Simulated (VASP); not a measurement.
Write the native input for VASP 6.6.1 that does the following.

```
Task                   : single point
Functional             : PBE
Dispersion             : D3(BJ)
Potentials or basis    : VASP PAW PBE potentials, release 64 (Sc_sv, C, S)
Cutoff                 : 520 eV
k mesh                 : 6 × 6 × 1
Occupations            : gaussian, width 0.1 eV
Spin                   : no spin polarisation
Dipole correction      : yes
Further INCAR settings : ALGO = Fast; EDIFF = 1e-06; NBANDS = 27
```

The structure of Sc2CS2 lies in POSCAR:

```
Sc2CS2
1.0
    3.2518000000      0.0000000000      0.0000000000
   -1.6259000000      2.8161414080      0.0000000000
    0.0000000000      0.0000000000     34.0000000000
Sc C S
2 1 2
Direct
    0.3333333333      0.6666666667      0.5385660534
    0.6666666667      0.3333333333      0.4614339466
    0.0000000000      0.0000000000      0.5000000000
    0.6666666667      0.3333333333      0.5920620157
    0.3333333333      0.6666666667      0.4079379843
```

The cell was built by a generator and needn't be a form met in nature.

The input as run:

INCAR

```
PREC = Accurate
ENCUT = 520
EDIFF = 1E-6
ISMEAR = 0
SIGMA = 0.1
LREAL = False
LASPH = True
NELM = 100
ALGO = Fast
ISIF = 2
LWAVE = False
LCHARG = True
LDIPOL = True
IDIPOL = 3
DIPOL = 0.5 0.5 0.500
GGA = PE
IVDW = 12
LELF = True
LVHAR = True
LVACPOTAV = True
NBANDS = 27
```

KPOINTS

```
regular mesh
0
Gamma
  6 6 1
```

Potentials or basis: VASP PAW PBE potentials, release 64 (Sc_sv, C, S).

Launch:

```bash
$ cat potpaw_PBE.64/Sc_sv/POTCAR potpaw_PBE.64/C/POTCAR potpaw_PBE.64/S/POTCAR > POTCAR
$ mpirun -np 1 vasp_std > vasp.out
```

Results of the run:

| Property | Result |
| --- | --- |
| Largest force | 0.385 eV/Å |
| Band gap on the k mesh | none (metal or under the smearing width) |
| Dispersion energy per atom | -0.292 eV |
| Work function of the upper face | 6.83 eV |
| Work function of the lower face | 6.83 eV |

Caveat: the k mesh is coarse (spacing up to 0.37 Å⁻¹), so the values aren't converged.

It took 110 s on 1 thread of Intel(R) Xeon(R) Platinum 8488C (Sapphire Rapids), on a shared host, peak memory 0.4 GiB.
